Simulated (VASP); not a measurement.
TaIn:

```xyz
2
Lattice="1.6003 0.9239 5.0408 -1.6003 0.9239 5.0408 0.0000 -1.8478 5.0408" Properties=species:S:1:pos:R:3 pbc="T T T"
Ta    0.0000    0.0000    0.0000
In    0.0000    0.0000    7.5611
```

The cell was built by a generator and needn't be a form met in nature.

| Quantity | Value |
| --- | --- |
| Program | VASP 6.6.1 |
| Task | relaxation of cell and atoms |
| Functional | PBE |
| Potentials or basis | VASP PAW PBE potentials, release 64 (Ta_pv, In_d) |
| Cutoff | 520 eV |
| k mesh | 7 × 7 × 7 |
| Occupations | gaussian, width 0.15 eV |
| Spin | no spin polarisation |

At the start: pressure -11.4 GPa; volume 22.36 Å³/atom.

Problem. Where does the relaxation end?

Solution. Over 6 steps the energy falls by 91.8 meV/atom and the volume is 20.05 Å³/atom (-10.3 %); space group R-3m (No. 166, to 0.05 Å).

The path:
| step | energy change (eV) | largest force (eV/Å) | pressure (GPa) | volume (Å³) |
| --- | --- | --- | --- | --- |
| 1 | 0.0000 | 0.0000 | -11.44 | 44.72 |
| 2 | 0.1658 | 0.0000 | 24.84 | 35.15 |
| 3 | -0.1811 | 0.0000 | -0.58 | 40.33 |
| 4 | -0.1814 | 0.0000 | 0.17 | 40.14 |
| 5 | -0.1812 | 0.0000 | 0.58 | 40.05 |
| 6 | -0.1836 | 0.0000 | 0.45 | 40.11 |

Final structure:
```
CELL_PARAMETERS angstrom
1.52900 0.88277 4.95254
-1.52900 0.88277 4.95254
0.00000 -1.76553 4.95254
ATOMIC_POSITIONS crystal
Ta 0.00000 0.00000 0.00000
In 0.50000 0.50000 0.50000
```

Run time: the PBE cell relaxation behind this (2 atoms in its input) needed 68 s of wall time on one MPI rank of AMD EPYC 9R45 (Zen 5). Command: `mpirun -np 1 vasp_std > vasp.out`. The host was shared with other jobs.
